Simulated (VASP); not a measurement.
OSZICAR of a VASP run on NaI (space group Fm-3m):

File OSZICAR:
```
       N       E                     dE             d eps       ncg     rms          rms(c)
DAV:   1     0.722023290221E+02    0.72202E+02   -0.61431E+03  1864   0.983E+02
DAV:   2     0.124994419858E+00   -0.72077E+02   -0.67263E+02  2006   0.218E+02
DAV:   3    -0.526943268113E+01   -0.53944E+01   -0.53646E+01  2257   0.633E+01
DAV:   4    -0.540959305175E+01   -0.14016E+00   -0.14010E+00  2296   0.107E+01
DAV:   5    -0.541306152995E+01   -0.34685E-02   -0.34684E-02  2257   0.167E+00    0.171E+00
DAV:   6    -0.535942984479E+01    0.53632E-01   -0.74554E-02  2136   0.187E+00    0.119E+00
DAV:   7    -0.535176695636E+01    0.76629E-02   -0.66184E-02  2149   0.163E+00    0.587E-01
DAV:   8    -0.535349451569E+01   -0.17276E-02   -0.43523E-03  1977   0.655E-01    0.143E-01
DAV:   9    -0.535346619776E+01    0.28318E-04   -0.12732E-04  2124   0.128E-01    0.356E-02
DAV:  10    -0.535348102123E+01   -0.14823E-04   -0.33969E-05  2112   0.752E-02    0.616E-03
DAV:  11    -0.535348148000E+01   -0.45878E-06   -0.38891E-06  2037   0.241E-02    0.257E-03
DAV:  12    -0.535348169851E+01   -0.21850E-06   -0.49724E-07  2076   0.572E-03    0.107E-03
DAV:  13    -0.535348172139E+01   -0.22882E-07   -0.10839E-08  2199   0.993E-04    0.576E-04
DAV:  14    -0.535348170489E+01    0.16498E-07   -0.11016E-08  1953   0.655E-04    0.253E-04
DAV:  15    -0.535348171595E+01   -0.11062E-07   -0.14344E-09  1477   0.231E-04    0.608E-05
DAV:  16    -0.535348171643E+01   -0.48135E-09   -0.13099E-10  1035   0.114E-04
   1 F= -.53534817E+01 E0= -.53534817E+01  d E =-.535348E+01
       N       E                     dE             d eps       ncg     rms          rms(c)
DAV:   1    -0.555543162488E+01   -0.20195E+00   -0.42531E+00  2097   0.322E+01    0.252E+00
DAV:   2    -0.541886804728E+01    0.13656E+00   -0.17774E-01  2067   0.524E+00    0.123E+00
DAV:   3    -0.537939546477E+01    0.39473E-01   -0.99386E-02  2097   0.346E+00    0.544E-01
DAV:   4    -0.537892285705E+01    0.47261E-03   -0.13116E-03  1983   0.367E-01    0.542E-01
DAV:   5    -0.537772276647E+01    0.12001E-02   -0.16721E-04  1941   0.154E-01    0.135E-01
DAV:   6    -0.537748506222E+01    0.23770E-03   -0.35870E-04  2097   0.251E-01    0.203E-01
DAV:   7    -0.537751218798E+01   -0.27126E-04   -0.99645E-06  1953   0.249E-02    0.384E-01
DAV:   8    -0.537746218868E+01    0.49999E-04   -0.28964E-05  1869   0.390E-02    0.775E-02
DAV:   9    -0.537746415332E+01   -0.19646E-05   -0.10616E-06  2019   0.727E-03    0.534E-02
DAV:  10    -0.537746759640E+01   -0.34431E-05   -0.90266E-07  1878   0.725E-03    0.206E-02
DAV:  11    -0.537746655329E+01    0.10431E-05   -0.10996E-07  1971   0.281E-03    0.428E-03
DAV:  12    -0.537746622129E+01    0.33200E-06   -0.76677E-09  2442   0.669E-04    0.203E-03
DAV:  13    -0.537746632337E+01   -0.10208E-06   -0.14438E-09  1896   0.420E-04    0.308E-04
DAV:  14    -0.537746636970E+01   -0.46333E-07   -0.17266E-10   963   0.149E-04    0.561E-04
DAV:  15    -0.537746635876E+01    0.10941E-07   -0.24316E-11   951   0.450E-05    0.339E-04
DAV:  16    -0.537746634345E+01    0.15312E-07   -0.11852E-11   942   0.300E-05    0.486E-05
DAV:  17    -0.537746634224E+01    0.12069E-08   -0.28783E-12   942   0.151E-05    0.267E-05
DAV:  18    -0.537746634119E+01    0.10473E-08    0.69269E-14   942   0.744E-06    0.339E-06
DAV:  19    -0.537746634095E+01    0.24465E-09    0.83117E-13   942   0.466E-06
   2 F= -.53774663E+01 E0= -.53774663E+01  d E =-.239846E-01
       N       E                     dE             d eps       ncg     rms          rms(c)
DAV:   1    -0.555167724957E+01   -0.17421E+00   -0.39902E+00  2094   0.307E+01    0.244E+00
DAV:   2    -0.542167822371E+01    0.13000E+00   -0.17127E-01  2076   0.503E+00    0.119E+00
DAV:   3    -0.538486370908E+01    0.36815E-01   -0.94003E-02  2094   0.331E+00    0.526E-01
DAV:   4    -0.538436944252E+01    0.49427E-03   -0.12262E-03  1975   0.349E-01    0.519E-01
DAV:   5    -0.538321174787E+01    0.11577E-02   -0.17605E-04  1929   0.155E-01    0.118E-01
DAV:   6    -0.538302592986E+01    0.18582E-03   -0.30030E-04  2097   0.220E-01    0.174E-01
DAV:   7    -0.538304124504E+01   -0.15315E-04   -0.60449E-06  1941   0.189E-02    0.288E-01
DAV:   8    -0.538300698027E+01    0.34265E-04   -0.20365E-05  1857   0.325E-02    0.870E-02
DAV:   9    -0.538300874620E+01   -0.17659E-05   -0.98601E-07  1953   0.622E-03    0.620E-02
DAV:  10    -0.538301214434E+01   -0.33981E-05   -0.94747E-07  1872   0.683E-03    0.134E-02
DAV:  11    -0.538301154486E+01    0.59948E-06   -0.83816E-08  2037   0.217E-03    0.380E-03
DAV:  12    -0.538301129287E+01    0.25199E-06   -0.58676E-09  2431   0.570E-04    0.144E-03
DAV:  13    -0.538301140238E+01   -0.10951E-06   -0.15573E-09  1872   0.428E-04    0.408E-04
DAV:  14    -0.538301142165E+01   -0.19271E-07   -0.88339E-11   930   0.121E-04    0.746E-04
DAV:  15    -0.538301139736E+01    0.24295E-07   -0.48987E-11   933   0.511E-05    0.258E-04
DAV:  16    -0.538301138717E+01    0.10185E-07   -0.89614E-12   933   0.287E-05    0.707E-05
DAV:  17    -0.538301138517E+01    0.19950E-08   -0.36751E-12   924   0.114E-05    0.278E-05
DAV:  18    -0.538301138385E+01    0.13238E-08   -0.14142E-12   924   0.608E-06    0.173E-06
DAV:  19    -0.538301138375E+01    0.99135E-10    0.44173E-12   924   0.343E-06
   3 F= -.53830114E+01 E0= -.53830114E+01  d E =-.295297E-01
       N       E                     dE             d eps       ncg     rms          rms(c)
DAV:   1    -0.538678499176E+01   -0.37736E-02   -0.81777E-02  2097   0.421E+00    0.362E-01
DAV:   2    -0.538397971301E+01    0.28053E-02   -0.36402E-03  2082   0.732E-01    0.173E-01
DAV:   3    -0.538322445350E+01    0.75526E-03   -0.19884E-03  2094   0.475E-01    0.785E-02
DAV:   4    -0.538321823443E+01    0.62191E-05   -0.26507E-05  2005   0.522E-02    0.789E-02
DAV:   5    -0.538319890711E+01    0.19327E-04   -0.27283E-06  1992   0.159E-02    0.206E-02
DAV:   6    -0.538319404941E+01    0.48577E-05   -0.11437E-05  2088   0.445E-02    0.357E-02
DAV:   7    -0.538319277409E+01    0.12753E-05   -0.32801E-07  1902   0.410E-03    0.692E-02
DAV:   8    -0.538319489406E+01   -0.21200E-05   -0.55057E-07  1857   0.546E-03    0.870E-03
DAV:   9    -0.538319573598E+01   -0.84192E-06   -0.86741E-08  2377   0.230E-03    0.102E-02
DAV:  10    -0.538319543329E+01    0.30269E-06   -0.16213E-08  1995   0.117E-03    0.405E-03
DAV:  11    -0.538319528311E+01    0.15018E-06   -0.60230E-09  2004   0.561E-04    0.997E-04
DAV:  12    -0.538319524495E+01    0.38162E-07   -0.19850E-10   924   0.158E-04    0.182E-04
DAV:  13    -0.538319523369E+01    0.11266E-07   -0.54753E-11   924   0.836E-05    0.212E-05
DAV:  14    -0.538319523329E+01    0.39881E-09   -0.14061E-11   924   0.299E-05
   4 F= -.53831952E+01 E0= -.53831952E+01  d E =-.297135E-01
```

**Question.** Which electronic solver shows in the log?

**Answer.** It is blocked Davidson (ALGO = Normal, or the opening steps of other solvers). The INCAR had ALGO = Normal.

**Question.** Can the final energy be trusted as converged?

**Answer.** The calculation finished and met its thresholds. It stopped with EDIFF = 1E-09, NELM = 100, NSW = 50 and EDIFFG = -0.005 after 4 ionic steps (PBE GGA, plane waves, VASP's PBE PAW potentials (set 64)).  Energy and stress use the plane-wave basis of the starting cell.

The structure comes from a computed database's NaI entry; how it stands against other phases isn't given here. This run relaxes it. Symmetry was kept, so distortions that lower it aren't found. The run is one of a series of settings (EDIFF = 1E-09, EDIFFG = -0.005, ENCUT = 420, IBRION = 2, ISIF = 3, NSW = 50, KPOINTS 13×13×13 Γ-centred mesh against the base run), some of them coarse on purpose.
